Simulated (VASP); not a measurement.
These are optB86b-vdW, VASP's PBE PAW potentials (set 64) (plane waves; VASP) values and carry that method's errors.

A VASP calculation is set up with these files.

### INCAR
```
SYSTEM=Be
PREC=Accurate; ENCUT=520; LREAL=.FALSE.
LASPH=.TRUE.
EDIFF=1E-6; NELM=100; ALGO=Normal
ISMEAR=1; SIGMA=0.1
GGA=MK; LUSE_VDW=.TRUE.; AGGAC=0.0
PARAM1=0.1234; PARAM2=1.0
IBRION=2; NSW=60; ISIF=3
EDIFFG=-0.01
LWAVE=.FALSE.; LCHARG=.FALSE.
```

KPOINTS:
```
Automatic mesh
0
Gamma
16 16 9
0 0 0
```

File POSCAR:
```
Be
1
    1.1450000000    -1.9831980000     0.0000000000
    1.1450000000     1.9831980000     0.0000000000
    0.0000000000     0.0000000000     3.5800000000
Be
2
Direct
  0.3333330000   0.6666670000   0.2500000000
  0.6666670000   0.3333330000   0.7500000000
```

POTCAR, in this order: Be (PBE.64 set). Program: vasp_std.

Task: Predict the energy per atom (σ→0), volume per atom, band gap (on the k-mesh).

Result: 
| Item | Result |
|---|---|
| energy per atom (σ→0) | -3.282 eV/atom |
| band gap (on the k-mesh) | none (metal, semimetal or under 0.01 eV) |
| volume per atom | 8.00 Å³/atom |

**OSZICAR**
```
...
DAV:   2    -0.656344449862E+01    0.56177E-05   -0.74664E-06  2700   0.294E-02    0.184E-02
DAV:   3    -0.656344659833E+01   -0.20997E-05   -0.39589E-06  2160   0.275E-02    0.984E-04
DAV:   4    -0.656344624770E+01    0.35063E-06   -0.14075E-08  1308   0.188E-03
   2 F= -.65634462E+01 E0= -.65633919E+01  d E =-.156270E-02
       N       E                     dE             d eps       ncg     rms          rms(c)
DAV:   1    -0.656348552931E+01   -0.38931E-04   -0.16736E-04  2148   0.162E-01    0.524E-03
DAV:   2    -0.656348599770E+01   -0.46839E-06   -0.22928E-07  2514   0.520E-03
   3 F= -.65634860E+01 E0= -.65634308E+01  d E =-.160245E-02
```

The compound is Be in the hcp structure. This run relaxes it. Symmetry was kept, so distortions that lower it aren't found.
